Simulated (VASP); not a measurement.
Here is the system:

```xyz
64
Lattice="10.9371 0.0000 0.0000 0.0000 10.9371 0.0000 0.0000 0.0000 10.9371" Properties=species:S:1:pos:R:3 pbc="T T T"
Si     5.4685     0.0000     0.0000
Si     6.8357     1.3671     1.3671
Si     8.2028     2.7343     0.0000
Si     9.5699     4.1014     1.3671
Si     8.2028     0.0000     2.7343
Si     9.5699     1.3671     4.1014
Si     0.0000     0.0000     0.0000
Si     1.3671     1.3671     1.3671
Si     2.7343     2.7343     0.0000
Si     4.1014     4.1014     1.3671
Si     5.4685     5.4685     0.0000
Si     6.8357     6.8357     1.3671
Si     8.2028     8.2028     0.0000
Si     9.5699     9.5699     1.3671
Si     2.7343     0.0000     2.7343
Si     4.1014     1.3671     4.1014
Si     5.4685     2.7343     2.7343
Si     6.8404     4.1485     4.1414
Si     8.2028     5.4685     2.7343
Si     9.5699     6.8357     4.1014
Si     5.4685     0.0000     5.4685
Si     6.8357     1.3671     6.8357
Si     8.2028     2.7343     5.4685
Si     9.5699     4.1014     6.8357
Si     8.2028     0.0000     8.2028
Si     9.5699     1.3671     9.5699
Si     0.0000     5.4685     0.0000
Si     1.3671     6.8357     1.3671
Si     2.7343     8.2028     0.0000
Si     4.1014     9.5699     1.3671
Si     0.0000     2.7343     2.7343
Si     1.3671     4.1014     4.1014
Si     2.7343     5.4685     2.7343
Si     4.1121     6.8549     4.1055
Si     5.4685     8.2028     2.7343
Si     6.8357     9.5699     4.1014
Si     0.0000     0.0000     5.4685
Si     1.3671     1.3671     6.8357
Si     2.7343     2.7343     5.4685
Si     4.1136     4.1486     6.8524
Si     6.8117     6.7944     6.8532
Si     8.2028     8.2028     5.4685
Si     9.5699     9.5699     6.8357
Si     2.7343     0.0000     8.2028
Si     4.1014     1.3671     9.5699
Si     5.4685     2.7343     8.2028
Si     6.8357     4.1014     9.5699
Si     8.2028     5.4685     8.2028
Si     9.5699     6.8357     9.5699
Si     0.0000     8.2028     2.7343
Si     1.3671     9.5699     4.1014
Si     0.0000     5.4685     5.4685
Si     1.3671     6.8357     6.8357
Si     2.7343     8.2028     5.4685
Si     4.1014     9.5699     6.8357
Si     0.0000     2.7343     8.2028
Si     1.3671     4.1014     9.5699
Si     2.7343     5.4685     8.2028
Si     4.1014     6.8357     9.5699
Si     5.4685     8.2028     8.2028
Si     6.8357     9.5699     9.5699
Si     0.0000     8.2028     8.2028
Si     1.3671     9.5699     9.5699
Al     5.4632     5.4408     5.5074
```
Cell charge +2.

All values below come from PBE GGA, VASP's PBE PAW potentials (set 64) (plane waves; VASP). Numerical set-up: PREC = Normal, LREAL = Auto, ISYM = 0, NELECT = 253.0, EDIFF = 1E-5, 400 eV cut-off, 1×1×1 Γ-centred mesh, Gaussian smearing of 0.050 eV, potentials Si Al. Starting moments (MAGMOM): 64*0.0156. The cell's moment is fixed (NUPDOWN = 1).

The cell is charged, with a uniform compensating background. The supercell is sampled at Γ alone, which is coarse: total energies, pressure and levels can be off, energies of defects by several tenths of an eV.

**Question.** The ions are relaxed. What does this cell relax into?

**Answer.** 
```xyz
64
Lattice="10.9371 0.0000 0.0000 0.0000 10.9371 0.0000 0.0000 0.0000 10.9371" Properties=species:S:1:pos:R:3 pbc="T T T"
Si     5.4668    10.9298    10.9340
Si     6.8384     1.3673     1.3675
Si     8.2026     2.7289    10.9352
Si     9.5794     4.1082     1.3668
Si     8.2019    10.9317     2.7333
Si     9.5803     1.3671     4.1059
Si    10.9360    10.9304    10.9329
Si     1.3696     1.3751     1.3731
Si     2.7347     2.7310     0.0003
Si     4.1079     4.1088     1.3758
Si     5.4679     5.4631    10.9337
Si     6.8352     6.8366     1.3726
Si     8.1995     8.1964    10.9355
Si     9.5700     9.5763     1.3736
Si     2.7355     0.0003     2.7342
Si     4.1084     1.3791     4.1102
Si     5.4761     2.7196     2.7218
Si     6.8805     4.0784     4.0728
Si     8.2153     5.4546     2.7172
Si     9.5697     6.8371     4.1072
Si     5.4676    10.9309     5.4656
Si     6.8326     1.3766     6.8344
Si     8.2142     2.7156     5.4559
Si     9.5709     4.1058     6.8358
Si     8.1982    10.9356     8.1969
Si     9.5702     1.3742     9.5745
Si    10.9345     5.4569    10.9352
Si     1.3612     6.8464     1.3671
Si     2.7343     8.1986    10.9353
Si     4.1000     9.5870     1.3668
Si     0.0013     2.7303     2.7319
Si     1.3718     4.1089     4.1084
Si     2.7254     5.4651     2.7221
Si     4.0599     6.8946     4.0679
Si     5.4641     8.2074     2.7185
Si     6.8354     9.5744     4.1069
Si    10.9339    10.9286     5.4609
Si     1.3604     1.3658     6.8432
Si     2.7234     2.7184     5.4703
Si     4.0559     4.0731     6.8951
Si     6.8849     6.8938     6.8965
Si     8.2078     8.2026     5.4669
Si     9.5769     9.5849     6.8456
Si     2.7349    10.9320     8.1992
Si     4.1005     1.3661     9.5852
Si     5.4619     2.7155     8.2114
Si     6.8349     4.1049     9.5753
Si     8.2112     5.4603     8.2087
Si     9.5805     6.8482     9.5843
Si    10.9348     8.1984     2.7342
Si     1.3612     9.5877     4.1045
Si    10.9361     5.4632     5.4655
Si     1.3682     6.8381     6.8369
Si     2.7198     8.2097     5.4591
Si     4.1032     9.5762     6.8376
Si    10.9356     2.7301     8.2001
Si     1.3585     4.1069     9.5878
Si     2.7149     5.4566     8.2167
Si     4.1018     6.8386     9.5769
Si     5.4677     8.2066     8.2102
Si     6.8416     9.5868     9.5842
Si    10.9369     8.1963     8.1966
Si     1.3698     9.5759     9.5735
Al     5.4609     5.4489     5.4616
```
Cell charge +2. The cell ends with 1.00 μB, on the first 30 sites 0.01 0.01 0.01 0.01 0.01 0.01 0.01 0.01 0.01 0.01 0.00 0.01 0.01 0.01 0.01 0.00 0.01 0.01 0.01 0.01 0.00 0.01 0.01 0.01 0.01 0.01 0.01 0.01 0.01 0.01 μB.

**Question.** How much energy does the relaxation gain?

**Answer.** The energy (σ→0) changes by -4.8 meV/atom, in 10 ionic steps.

The cell is a supercell with a defect, built from Si (diamond): Al_Si, charge +2. Aluminium on a silicon site is a shallow acceptor and has no deep level to give up these electrons. The holes sit in silicon's valence band and spread over the whole cell, so +2 is a hypothetical charge state here, not one that the defect itself binds.
